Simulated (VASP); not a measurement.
Relaxed, unreconstructed slabs of Ca (fcc). All values below come from r2SCAN meta-GGA, VASP's PBE PAW potentials (set 64) (plane waves; VASP 6.6.1).

Slab and bulk use different k-meshes, so the surface energy is good to a few per cent at best.

Problem. What are the surface energies of the faces (100) [4 atoms] and (111) [3 atoms], and do these runs settle their order?

Solution. (100) [4 atoms] 0.47 J/m², (111) [3 atoms] 0.49 J/m². They don't settle the order: the difference is no larger than the error from the unlike k-meshes, and the slabs are only a few layers thick.

Problem. And what are their work functions?

Solution. (100) [4 atoms] 2.85 eV, (111) [3 atoms] 3.03 eV.

Runs of the series that failed, ran out of time, didn't relax or are held back are left out, and each face is given by its thickest slab.

The cell is a thin slab with vacuum, built from Ca (fcc).
